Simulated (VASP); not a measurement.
# Ga36H4CN36O in VASP: single point with PBE+D3(BJ)

Aim: the single point of Ga36H4CN36O with PBE+D3(BJ).

All numbers are computed with VASP 6.6.1; they aren't measurements. Logs are shortened: lines on timing, memory, paths and dates and some standing lists are left out, and cuts for length are marked.

## 1. The structure

The cell holds a slab with vacuum, 78 atoms: a = 9.567 Å, b = 10.370 Å, c = 21.944 Å, α = 90.00°, β = 90.00°, γ = 90.00°.

The cell was built by a generator and needn't be a form met in nature.

## 2. Single point, PBE+D3(BJ)

File INCAR:

```
PREC = Accurate
ENCUT = 400
EDIFF = 1E-6
ISMEAR = 0
SIGMA = 0.05
LREAL = Auto
LASPH = True
NELM = 100
ALGO = Normal
ISIF = 2
LWAVE = False
LCHARG = False
GGA = PE
IVDW = 12
NBANDS = 376
ISYM = 0
LUSENCCL = False
```

File KPOINTS:

```
regular mesh
0
Gamma
  1 1 1
```

File POSCAR:

```
Ga36H4CN36O
1.0
    9.5670000000      0.0000000000      0.0000000000
    0.0000000000     10.3700000000      0.0000000000
    0.0000000000      0.0000000000     21.9440950296
Ga N O C H
36 36 1 1 4
Direct
    0.1666666667      0.0000000000      0.1139258646
    0.0000000000      0.2500000000      0.1558772417
    0.0000000000      0.0000000000      0.2397799957
    0.1666666667      0.2500000000      0.2817313728
    0.1666666667      0.0000000000      0.3656341268
    0.0000000000      0.2500000000      0.4075855039
    0.1666666667      0.5000000000      0.1139258646
    0.0000000000      0.7500000000      0.1558772417
    0.0000000000      0.5000000000      0.2397799957
    0.1666666667      0.7500000000      0.2817313728
    0.1666666667      0.5000000000      0.3656341268
    0.0000000000      0.7500000000      0.4075855039
    0.5000000000      0.0000000000      0.1139258646
    0.3333333333      0.2500000000      0.1558772417
    0.3333333333      0.0000000000      0.2397799957
    0.5000000000      0.2500000000      0.2817313728
    0.5000000000      0.0000000000      0.3656341268
    0.3333333333      0.2500000000      0.4075855039
    0.5000000000      0.5000000000      0.1139258646
    0.3333333333      0.7500000000      0.1558772417
    0.3333333333      0.5000000000      0.2397799957
    0.5000000000      0.7500000000      0.2817313728
    0.5000000000      0.5000000000      0.3656341268
    0.3333333333      0.7500000000      0.4075855039
    0.8333333333      0.0000000000      0.1139258646
    0.6666666667      0.2500000000      0.1558772417
    0.6666666667      0.0000000000      0.2397799957
    0.8333333333      0.2500000000      0.2817313728
    0.8333333333      0.0000000000      0.3656341268
    0.6666666667      0.2500000000      0.4075855039
    0.8333333333      0.5000000000      0.1139258646
    0.6666666667      0.7500000000      0.1558772417
    0.6666666667      0.5000000000      0.2397799957
    0.8333333333      0.7500000000      0.2817313728
    0.8333333333      0.5000000000      0.3656341268
    0.6666666667      0.7500000000      0.4075855039
    0.1666666667      0.1885000000      0.1139258646
    0.0000000000      0.4385000000      0.1558772417
    0.0000000000      0.1885000000      0.2397799957
    0.1666666667      0.4385000000      0.2817313728
    0.1666666667      0.1885000000      0.3656341268
    0.0000000000      0.4385000000      0.4075855039
    0.1666666667      0.6885000000      0.1139258646
    0.0000000000      0.9385000000      0.1558772417
    0.0000000000      0.6885000000      0.2397799957
    0.1666666667      0.9385000000      0.2817313728
    0.1666666667      0.6885000000      0.3656341268
    0.0000000000      0.9385000000      0.4075855039
    0.5000000000      0.1885000000      0.1139258646
    0.3333333333      0.4385000000      0.1558772417
    0.3333333333      0.1885000000      0.2397799957
    0.5000000000      0.4385000000      0.2817313728
    0.5000000000      0.1885000000      0.3656341268
    0.3333333333      0.4385000000      0.4075855039
    0.5000000000      0.6885000000      0.1139258646
    0.3333333333      0.9385000000      0.1558772417
    0.3333333333      0.6885000000      0.2397799957
    0.5000000000      0.9385000000      0.2817313728
    0.5000000000      0.6885000000      0.3656341268
    0.3333333333      0.9385000000      0.4075855039
    0.8333333333      0.1885000000      0.1139258646
    0.6666666667      0.4385000000      0.1558772417
    0.6666666667      0.1885000000      0.2397799957
    0.8333333333      0.4385000000      0.2817313728
    0.8333333333      0.1885000000      0.3656341268
    0.6666666667      0.4385000000      0.4075855039
    0.8333333333      0.6885000000      0.1139258646
    0.6666666667      0.9385000000      0.1558772417
    0.6666666667      0.6885000000      0.2397799957
    0.8333333333      0.9385000000      0.2817313728
    0.8333333333      0.6885000000      0.3656341268
    0.6666666667      0.9385000000      0.4075855039
    0.3333333333      0.7500000000      0.4872606966
    0.3358588876      0.6218190607      0.5081568397
    0.3357713412      0.6264132977      0.5577077405
    0.2437172177      0.5678736334      0.4930418976
    0.4300619795      0.5709971054      0.4930397988
    0.3333333333      0.9385000000      0.4540672566
```

Potentials or basis: VASP PAW PBE potentials, release 64 (Ga_d, N, O, C, H).

Run with:

```
$ cat potpaw_PBE.64/Ga_d/POTCAR potpaw_PBE.64/N/POTCAR potpaw_PBE.64/O/POTCAR potpaw_PBE.64/C/POTCAR potpaw_PBE.64/H/POTCAR > POTCAR
$ mpirun -np 1 vasp_gam > vasp.out
```

OUTCAR:

```text
PREC = Accurate
   ENCUT = 400
   EDIFF = 1E-6
   ISMEAR = 0
   LREAL = Auto
   LASPH = True
   NELM = 100
   ISIF = 2
   GGA = PE
   IVDW = 12
   ISYM = 0
 IVDW          = 12

 ion  position               nearest neighbor table
   1  0.167  0.000  0.114-  56 1.95  44 1.95  37 1.95
   2  0.000  0.250  0.156-  39 1.95  37 1.95  61 1.95  38 1.95
   3  0.000  0.000  0.240-  44 1.95  46 1.95  70 1.95  39 1.95
   4  0.167  0.250  0.282-  41 1.95  51 1.95  39 1.95  40 1.95
   5  0.167  0.000  0.366-  46 1.95  60 1.95  48 1.95  41 1.95
   6  0.000  0.250  0.408-  41 1.95  65 1.95  42 1.95
   7  0.167  0.500  0.114-  50 1.95  38 1.95  43 1.95
   8  0.000  0.750  0.156-  45 1.95  43 1.95  67 1.95  44 1.95
   9  0.000  0.500  0.240-  38 1.95  40 1.95  64 1.95  45 1.95
  10  0.167  0.750  0.282-  47 1.95  57 1.95  45 1.95  46 1.95
  11  0.167  0.500  0.366-  40 1.95  54 1.95  42 1.95  47 1.95
  12  0.000  0.750  0.408-  47 1.95  71 1.95  48 1.95
  13  0.500  0.000  0.114-  56 1.95  68 1.95  49 1.95
  14  0.333  0.250  0.156-  51 1.95  37 1.95  49 1.95  50 1.95
  15  0.333  0.000  0.240-  56 1.95  46 1.95  58 1.95  51 1.95
  16  0.500  0.250  0.282-  53 1.95  51 1.95  63 1.95  52 1.95
  17  0.500  0.000  0.366-  58 1.95  60 1.95  72 1.95  53 1.95
[... 40 lines left out ...]
  58  0.500  0.938  0.282-  17 1.95  15 1.95  27 1.95  22 1.95
  59  0.500  0.688  0.366-  22 1.95  24 1.95  36 1.95  23 1.95
  60  0.333  0.938  0.408-  78 1.02   5 1.95  17 1.95  24 1.95
  61  0.833  0.188  0.114-  26 1.95   2 1.95  25 1.95
  62  0.667  0.438  0.156-  33 1.95  31 1.95  19 1.95  26 1.95
  63  0.667  0.188  0.240-  26 1.95  28 1.95  16 1.95  27 1.95
  64  0.833  0.438  0.282-  35 1.95  33 1.95   9 1.95  28 1.95
  65  0.833  0.188  0.366-  28 1.95  30 1.95   6 1.95  29 1.95
  66  0.667  0.438  0.408-  35 1.95  23 1.95  30 1.95
  67  0.833  0.688  0.114-  32 1.95   8 1.95  31 1.95
  68  0.667  0.938  0.156-  27 1.95  25 1.95  13 1.95  32 1.95
  69  0.667  0.688  0.240-  32 1.95  34 1.95  22 1.95  33 1.95
  70  0.833  0.938  0.282-  29 1.95  27 1.95   3 1.95  34 1.95
  71  0.833  0.688  0.366-  34 1.95  36 1.95  12 1.95  35 1.95
  72  0.667  0.938  0.408-  29 1.95  17 1.95  36 1.95
  73  0.333  0.750  0.487-  74 1.41  24 1.75
  74  0.336  0.622  0.508-  75 1.09  77 1.10  76 1.10  73 1.41
  75  0.336  0.626  0.558-  74 1.09
  76  0.244  0.568  0.493-  74 1.10
  77  0.430  0.571  0.493-  74 1.10
  78  0.333  0.938  0.454-  60 1.02

IMPORTANT INFORMATION: All symmetrisations will be switched off!
NOSYMM: (Re-)initialisation of all symmetry stuff for point group C_1.

----------------------------------------------------------------------------------------

                                     Primitive cell

  volume of cell :    2177.0691

  direct lattice vectors                    reciprocal lattice vectors
     9.567000000  0.000000000  0.000000000     0.104525975  0.000000000  0.000000000
     0.000000000 10.370000000  0.000000000     0.000000000  0.096432015  0.000000000
[... 229 lines left out ...]
   EFERMI_NEDOS =   21; number of points for ismear=-14 and -15
   IALGO  =     38    algorithm
   IMIX   =      4    mixing-type and parameters
     AMIX     =   0.40;   BMIX     =  1.00
     AMIX_MAG =   1.60;   BMIX_MAG =  1.00
  volume/ion in A,a.u.               =      27.91       188.35
  Fermi-wavevector in a.u.,A,eV,Ry     =   1.100872  2.080346 16.489156  1.211919
  Thomas-Fermi vector in A             =   2.237290
   LORBIT       =      0    0 simple, 1 ext, 2 COOP (PROOUT), +10 PAW based schemes
   GGA     = PE    functional components
   LHFCALC =     F    Hartree Fock is set to
   AEXX    =    0.0000 exact exchange contribution
   IVDW    =    12    specifies the selected vdW correction
   LEPSILON=     F    determine dielectric tensor
   LRPA    =     F    only Hartree local field effects (RPA)
 non-spin polarized calculation
 Gauss-broadening in eV      SIGMA  =   0.05
  energy-cutoff  :      400.00
  volume of cell :     2177.07
 maximum number of plane-waves:     19763
 NGX is ok and might be reduce to    64
   NGX = 31   NGY = 33   NGZ = 71

 number of electron     661.9999809 magnetization

 Free energy of the ion-electron system (eV)
  ---------------------------------------------------
  ext. energy  EPLUGINS =         0.00000000
  ---------------------------------------------------
  free energy    TOTEN  =      -442.15252746 eV

  energy without entropy =     -442.15252746  energy(sigma->0) =     -442.15252746

 E-fermi :  -0.6581     XC(G=0):  -5.3178

 val. band max:       -0.8594138533   @ k =   0.0000   0.0000   0.0000
 cond. band min:      -0.4568007995   @ k =   0.0000   0.0000   0.0000
 fundamental gap:      0.4026130537
 Fermi energy:        -0.6581098373

 k-point     1 :       0.0000    0.0000    0.0000
  band No.  band energies     occupation
      1     -20.4548      2.00000
      2     -17.2264      2.00000
      3     -16.9708      2.00000
      4     -16.8783      2.00000
      5     -16.8459      2.00000
      6     -16.8405      2.00000
[... 335 lines left out ...]
    342       1.0520      0.00000
    343       2.5522      0.00000
 [bands above 343 left out]

------------------------ aborting loop because EDIFF is reached ----------------------------------------

 Edisp (eV)  -13.98757

 E8    (eV) :    -5.7994

  FORCE on cell =-STRESS in cart. coord.  units (eV):
  Direction    XX          YY          ZZ          XY          YZ          ZX
  --------------------------------------------------------------------------------------
  -------------------------------------------------------------------------------------
  Total      -7.42623   -44.26576   -15.02914    -0.03768    -2.01454     0.04047
  in kB      -5.46521   -32.57664   -11.06044    -0.02773    -1.48257     0.02978
  external pressure =      -16.37 kB  Pullay stress =        0.00 kB

 VOLUME and BASIS-vectors are now :
 -----------------------------------------------------------------------------
  energy-cutoff  :      400.00
  volume of cell :     2177.07
      direct lattice vectors                 reciprocal lattice vectors
     9.567000000  0.000000000  0.000000000     0.104525975  0.000000000  0.000000000
     0.000000000 10.370000000  0.000000000     0.000000000  0.096432015  0.000000000
     0.000000000  0.000000000 21.944095030     0.000000000  0.000000000  0.045570346

 POSITION                                       TOTAL-FORCE (eV/Angst)
 -----------------------------------------------------------------------------------
      1.59450      0.00000      2.50000         0.003477      1.970245      1.452062
      0.00000      2.59250      3.42059         0.017549     -1.022118     -1.519663
      0.00000      0.00000      5.26176        -0.085857      0.348849      0.384699
      1.59450      2.59250      6.18234         0.016694      0.411701     -0.494077
      1.59450      0.00000      8.02351        -0.867367     -0.682284      1.054004
      0.00000      2.59250      8.94410        -0.073762      2.068602     -1.440793
[... 70 lines left out ...]
      4.11440      5.92124     10.81931         0.122861     -0.276145      0.017566
      3.18900      9.73224      9.96410         0.002177      0.600304      0.320544
 -----------------------------------------------------------------------------------
    total drift:                               -0.000515      0.009628     -0.004453

  FREE ENERGIE OF THE ION-ELECTRON SYSTEM (eV)
  ---------------------------------------------------
  free  energy   TOTEN  =      -456.1400970040 eV

  energy  without entropy=     -456.1400969988  energy(sigma->0) =     -456.14009700
```

It took 6.7 min on 1 × NVIDIA H100 80GB with 1 thread of AMD EPYC 7R13 (Zen 3), shared host; peak memory 2 GiB.

Results:

| Quantity | Value |
| --- | --- |
| Free energy | -456.1401 eV |
| Largest force | 3.016 eV/Å |
| Band gap on the k mesh | 0.40 eV, direct |
| Dispersion energy per atom | -0.179 eV |

Forces on the atoms (eV/Å):
```
Ga   0.003  1.970  1.452
Ga   0.018 -1.022 -1.520
Ga  -0.086  0.349  0.385
Ga   0.017  0.412 -0.494
Ga  -0.867 -0.682  1.054
Ga  -0.074  2.069 -1.441
Ga  -0.006  1.995  1.439
Ga  -0.027 -1.124 -1.469
Ga   0.008  0.372  0.420
Ga  -0.117 -0.043 -0.213
Ga  -0.006 -0.856  1.442
Ga   0.262  1.783 -1.449
Ga  -0.002  1.970  1.454
Ga  -0.001 -1.033 -1.531
Ga  -0.001  0.370  0.218
Ga  -0.016  0.412 -0.495
Ga   0.868 -0.683  1.052
Ga  -0.002  2.497 -1.692
Ga   0.008  1.995  1.440
Ga  -0.001 -1.109 -1.485
Ga  -0.001  0.350  0.440
Ga   0.117 -0.042 -0.215
Ga   0.005 -0.857  1.440
Ga  -0.010  0.157 -2.173
Ga  -0.001  1.949  1.483
Ga  -0.017 -1.022 -1.520
Ga   0.087  0.349  0.384
Ga  -0.001  0.358 -0.416
Ga   0.000 -1.001  1.433
Ga   0.076  2.068 -1.441
Ga  -0.001  2.020  1.398
Ga   0.028 -1.124 -1.470
Ga  -0.007  0.371  0.419
Ga  -0.001  0.233 -0.453
Ga   0.000 -1.042  1.499
Ga  -0.256  1.784 -1.451
N    0.001 -0.649  0.275
N    0.011 -0.596 -1.120
N    0.023 -0.051  0.867
N    0.012 -0.099 -0.819
N    0.114 -0.702  1.251
N    0.017 -0.716 -0.256
N    0.003 -0.633  0.270
N    0.020 -0.546 -1.092
N   -0.033  0.026  0.739
N    0.288  0.039 -0.436
N   -0.085 -0.287  0.580
N    0.205 -0.532 -0.253
N   -0.001 -0.649  0.276
N    0.000 -0.586 -1.133
N    0.001 -0.067  0.881
N   -0.012 -0.099 -0.819
N   -0.114 -0.702  1.251
N   -0.001 -1.278 -0.670
N   -0.003 -0.633  0.270
N    0.000 -0.552 -1.098
N    0.001  0.033  0.770
N   -0.288  0.039 -0.436
N    0.084 -0.287  0.583
N   -0.004  0.399 -1.291
N    0.001 -0.664  0.267
N   -0.011 -0.596 -1.120
N   -0.024 -0.051  0.867
N    0.000 -0.054 -0.814
N    0.000 -0.586  1.154
N   -0.016 -0.716 -0.255
N    0.001 -0.628  0.259
N   -0.020 -0.546 -1.092
N    0.032  0.025  0.740
N    0.000 -0.001 -0.796
N    0.000 -0.510  1.179
N   -0.206 -0.533 -0.252
O   -0.008  0.069  1.272
C   -0.024 -0.080  1.142
H    0.013 -0.250  0.568
H   -0.093 -0.266  0.026
H    0.123 -0.276  0.018
H    0.002  0.600  0.321
```

Levels at points of the mesh, in eV from the valence-band top:
```tsv
k point	band 328	band 329	band 330	band 331	band 332	band 333	band 334	band 335
(0.00, 0.00, 0.00)	-0.26	-0.20	-0.19	0.00	0.40	1.26	1.36	1.48
```

Caveat: the cutoff is under 1.25 times the usual one of these potentials, so pressure, stress and relaxed cells hold a basis-set (Pulay) error.
